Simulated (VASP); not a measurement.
OSZICAR of a VASP run on LaAlO$_{3}$ (cubic perovskite):

File OSZICAR:
```
...
RMM:  21    -0.628442965288E+00   -0.37008E-06   -0.57110E-06  3435   0.141E-02    0.278E-04
RMM:  22    -0.628443004581E+00   -0.39293E-07   -0.43464E-06  3492   0.140E-02    0.379E-04
RMM:  23    -0.628442150562E+00    0.85402E-06   -0.42600E-06  3508   0.139E-02    0.474E-04
RMM:  24    -0.628443284172E+00   -0.11336E-05   -0.35168E-06  3521   0.137E-02    0.480E-04
RMM:  25    -0.628441342367E+00    0.19418E-05   -0.35451E-06  3584   0.137E-02    0.624E-04
RMM:  26    -0.628442422388E+00   -0.10800E-05   -0.29700E-06  3536   0.136E-02    0.617E-04
RMM:  27    -0.628442920921E+00   -0.49853E-06   -0.30403E-06  3576   0.135E-02    0.628E-04
RMM:  28    -0.628444864265E+00   -0.19433E-05   -0.26250E-06  3687   0.135E-02    0.572E-04
 Linear response DOF=           4
 Linear response progress:
  Degree of freedom:   1/  4
       N       E                     dE             d eps       ncg     rms          rms(c)
RMM:   1    -0.244137144936E+00   -0.24414E+00   -0.97047E-01  2287   0.351E+01
RMM:   2    -0.259059405409E+00   -0.14922E-01   -0.88769E-02  2913   0.231E+00    0.959E-02
RMM:   3    -0.261965192802E+00   -0.29058E-02   -0.24431E-02  3535   0.784E-01    0.797E-02
RMM:   4    -0.262949575924E+00   -0.98438E-03   -0.54546E-03  3649   0.308E-01    0.703E-02
RMM:   5    -0.264475313330E+00   -0.15257E-02   -0.20890E-03  3533   0.218E-01    0.227E-02
RMM:   6    -0.264910213028E+00   -0.43490E-03   -0.78889E-04  3910   0.103E-01    0.117E-02
RMM:   7    -0.264986243163E+00   -0.76030E-04   -0.37878E-04  3690   0.601E-02    0.838E-03
RMM:   8    -0.265132274687E+00   -0.14603E-03   -0.11395E-04  3721   0.349E-02    0.542E-03
RMM:   9    -0.265267905214E+00   -0.13563E-03   -0.60939E-05  3673   0.252E-02    0.174E-03
RMM:  10    -0.265326132735E+00   -0.58228E-04   -0.36763E-05  3728   0.163E-02    0.785E-04
RMM:  11    -0.265295378140E+00    0.30755E-04   -0.22667E-05  3559   0.112E-02    0.153E-03
RMM:  12    -0.265308708923E+00   -0.13331E-04   -0.18875E-05  3610   0.860E-03    0.112E-03
RMM:  13    -0.265319584573E+00   -0.10876E-04   -0.11507E-05  3554   0.731E-03    0.762E-04
RMM:  14    -0.265329340204E+00   -0.97556E-05   -0.98460E-06  3573   0.660E-03    0.380E-04
RMM:  15    -0.265338313886E+00   -0.89737E-05   -0.53212E-06  3551   0.599E-03    0.675E-05
RMM:  16    -0.265338446537E+00   -0.13265E-06   -0.42141E-06  3535   0.554E-03    0.131E-04
RMM:  17    -0.265339677738E+00   -0.12312E-05   -0.25176E-06  3551   0.524E-03    0.137E-04
RMM:  18    -0.265340348995E+00   -0.67126E-06   -0.20149E-06  3557   0.512E-03    0.155E-04
RMM:  19    -0.265338058961E+00    0.22900E-05   -0.12145E-06  3560   0.500E-03    0.340E-04
RMM:  20    -0.265340501615E+00   -0.24427E-05   -0.10236E-06  3625   0.491E-03    0.215E-04
RMM:  21    -0.265341853704E+00   -0.13521E-05   -0.64369E-07  3652   0.488E-03    0.150E-04
RMM:  22    -0.265343693909E+00   -0.18402E-05   -0.49860E-07  3675   0.483E-03    0.541E-05
RMM:  23    -0.265344926480E+00   -0.12326E-05   -0.26098E-07  3682   0.481E-03    0.712E-06
RMM:  24    -0.265344864802E+00    0.61678E-07   -0.21894E-07  3648   0.476E-03    0.107E-05
RMM:  25    -0.265344774088E+00    0.90714E-07    0.84825E-08  3677   0.473E-03    0.234E-05
RMM:  26    -0.265344812686E+00   -0.38599E-07   -0.82586E-08  3687   0.471E-03    0.291E-05
RMM:  27    -0.265344703094E+00    0.10959E-06   -0.12652E-07  3732   0.470E-03    0.424E-05
RMM:  28    -0.265344636638E+00    0.66456E-07    0.15101E-08  3752   0.469E-03    0.498E-05
RMM:  29    -0.265344750500E+00   -0.11386E-06    0.77096E-08  3783   0.469E-03    0.462E-05
RMM:  30    -0.265344948657E+00   -0.19816E-06    0.81682E-08  3808   0.469E-03    0.363E-05
RMM:  31    -0.265345224580E+00   -0.27592E-06    0.82308E-08  3843   0.468E-03    0.213E-05
RMM:  32    -0.265345374588E+00   -0.15001E-06    0.92493E-08  3848   0.468E-03    0.136E-05
RMM:  33    -0.265345326701E+00    0.47887E-07    0.88105E-08  3870   0.468E-03    0.177E-05
RMM:  34    -0.265345550171E+00   -0.22347E-06    0.86694E-08  3904   0.468E-03    0.452E-06
RMM:  35    -0.265345515442E+00    0.34729E-07    0.85891E-08  3913   0.468E-03    0.785E-06
RMM:  36    -0.265345558653E+00   -0.43211E-07    0.78268E-08  3937   0.467E-03    0.596E-06
RMM:  37    -0.265345628821E+00   -0.70169E-07    0.12455E-08  3965   0.467E-03    0.327E-06
RMM:  38    -0.265345626751E+00    0.20702E-08   -0.73385E-09  3978   0.467E-03    0.406E-06
 Linear response progress:
  Degree of freedom:   2/  4
       N       E                     dE             d eps       ncg     rms          rms(c)
RMM:   1    -0.955628176400E-02   -0.95563E-02    0.38886E-02  3639   0.105E+00
RMM:   2    -0.884555348322E-02    0.71073E-03   -0.10931E-03  3164   0.243E-01    0.740E-02
RMM:   3    -0.877074139857E-02    0.74812E-04   -0.28394E-04  3301   0.892E-02    0.420E-02
RMM:   4    -0.879364203819E-02   -0.22901E-04   -0.23630E-04  3378   0.786E-02    0.752E-03
RMM:   5    -0.877312692945E-02    0.20515E-04   -0.18175E-05  3479   0.216E-02    0.354E-03
RMM:   6    -0.877109896827E-02    0.20280E-05   -0.35267E-06  3800   0.746E-03    0.157E-03
RMM:   7    -0.876640480402E-02    0.46942E-05   -0.94324E-07  3687   0.398E-03    0.210E-04
RMM:   8    -0.876681540611E-02   -0.41060E-06   -0.28913E-07  3635   0.224E-03    0.965E-05
RMM:   9    -0.876664828195E-02    0.16712E-06   -0.12994E-07  3582   0.166E-03    0.554E-05
RMM:  10    -0.876698347684E-02   -0.33519E-06   -0.66858E-08  3522   0.143E-03    0.391E-05
RMM:  11    -0.876686513342E-02    0.11834E-06   -0.28818E-08  3538   0.127E-03    0.156E-05
RMM:  12    -0.876686528956E-02   -0.15614E-09   -0.27157E-08  3511   0.118E-03    0.175E-05
 Linear response progress:
  Degree of freedom:   3/  4
       N       E                     dE             d eps       ncg     rms          rms(c)
RMM:   1    -0.372405221083E+00   -0.37241E+00    0.26407E-01  5562   0.355E+00
RMM:   2    -0.365211218873E+00    0.71940E-02   -0.14448E-02  4844   0.952E-01    0.137E-01
RMM:   3    -0.367963958341E+00   -0.27527E-02   -0.65733E-03  5081   0.361E-01    0.666E-02
RMM:   4    -0.369839241651E+00   -0.18753E-02   -0.19709E-03  5218   0.233E-01    0.271E-02
RMM:   5    -0.370049196424E+00   -0.20995E-03   -0.35687E-04  5988   0.772E-02    0.117E-02
RMM:   6    -0.370172259273E+00   -0.12306E-03   -0.11067E-04  6023   0.346E-02    0.247E-03
RMM:   7    -0.370145066723E+00    0.27193E-04   -0.23307E-05  6081   0.161E-02    0.246E-03
RMM:   8    -0.370157196527E+00   -0.12130E-04   -0.80954E-06  5958   0.104E-02    0.751E-04
RMM:   9    -0.370159215073E+00   -0.20185E-05   -0.32405E-06  6001   0.686E-03    0.389E-04
RMM:  10    -0.370162097762E+00   -0.28827E-05   -0.13531E-06  5788   0.541E-03    0.232E-04
RMM:  11    -0.370161809194E+00    0.28857E-06   -0.75274E-07  5833   0.454E-03    0.133E-04
RMM:  12    -0.370163105560E+00   -0.12964E-05    0.28607E-07  5716   0.438E-03    0.276E-04
RMM:  13    -0.370162495824E+00    0.60974E-06   -0.52902E-08  5682   0.400E-03    0.791E-05
RMM:  14    -0.370162566239E+00   -0.70415E-07   -0.18609E-07  5706   0.370E-03    0.682E-05
RMM:  15    -0.370162559280E+00    0.69589E-08   -0.91203E-08  5684   0.365E-03    0.580E-05
 Linear response progress:
  Degree of freedom:   4/  4
       N       E                     dE             d eps       ncg     rms          rms(c)
RMM:   1    -0.374463252233E+00   -0.37446E+00    0.43404E-01  3245   0.362E+00
RMM:   2    -0.368835874722E+00    0.56274E-02   -0.22202E-02  2979   0.793E-01    0.164E-01
RMM:   3    -0.370708297042E+00   -0.18724E-02   -0.27846E-03  2992   0.290E-01    0.847E-02
RMM:   4    -0.372873793070E+00   -0.21655E-02   -0.17170E-03  3092   0.226E-01    0.226E-02
RMM:   5    -0.372893463403E+00   -0.19670E-04   -0.17373E-04  3393   0.607E-02    0.844E-03
RMM:   6    -0.372935320614E+00   -0.41857E-04   -0.19227E-05  3399   0.208E-02    0.247E-03
RMM:   7    -0.372956241310E+00   -0.20921E-04   -0.26834E-06  3348   0.994E-03    0.126E-03
RMM:   8    -0.372955675167E+00    0.56614E-06   -0.88748E-07  3371   0.655E-03    0.243E-04
RMM:   9    -0.372957244757E+00   -0.15696E-05   -0.65133E-07  3385   0.536E-03    0.210E-04
RMM:  10    -0.372956580320E+00    0.66444E-06   -0.40974E-07  3308   0.533E-03    0.535E-05
RMM:  11    -0.372957283008E+00   -0.70269E-06   -0.38895E-07  3378   0.497E-03    0.286E-05
RMM:  12    -0.372956898445E+00    0.38456E-06   -0.31878E-07  3329   0.499E-03    0.245E-05
RMM:  13    -0.372956899788E+00   -0.13429E-08   -0.10661E-07  3378   0.492E-03    0.214E-05
RMM:  14    -0.372956699707E+00    0.20008E-06   -0.17511E-07  3386   0.490E-03    0.291E-06
RMM:  15    -0.372956671355E+00    0.28352E-07   -0.30948E-07  3428   0.488E-03    0.149E-06
RMM:  16    -0.372956667653E+00    0.37016E-08   -0.25148E-07  3414   0.487E-03    0.121E-06
RMM:  17    -0.372956663035E+00    0.46175E-08   -0.29496E-07  3471   0.486E-03    0.181E-06
RMM:  18    -0.372956665960E+00   -0.29245E-08   -0.20607E-07  3472   0.486E-03    0.298E-06
RMM:  19    -0.372956661988E+00    0.39717E-08   -0.18503E-07  3521   0.486E-03    0.373E-06
RMM:  20    -0.372956645224E+00    0.16764E-07   -0.24597E-07  3535   0.486E-03    0.266E-06
RMM:  21    -0.372956640783E+00    0.44412E-08   -0.20857E-07  3585   0.485E-03    0.257E-06
RMM:  22    -0.372956637323E+00    0.34600E-08   -0.15161E-07  3601   0.486E-03    0.248E-06
RMM:  23    -0.372956634315E+00    0.30076E-08   -0.11685E-07  3622   0.486E-03    0.228E-06
 Linear response finished
```

Problem. Which electronic solver shows in the log?

Solution. It is RMM-DIIS, which VASP uses here for the linear-response steps. It doesn't show the ground state's solver: the INCAR had ALGO = Normal, which stands for blocked Davidson.

Problem. The energies under the four degrees of freedom are response energies, not total energies. Did these four responses converge?

Solution. Yes. Each ended with a last change dE smaller than EDIFF = 1E-8, before the limit of NELM = 100 steps (PBE GGA, plane waves, VASP's PBE PAW potentials (set 64)).

The compound is LaAlO3 in the cubic perovskite structure, the ideal cubic form; the compound distorts at low or room temperature. The cell was not relaxed at this level.
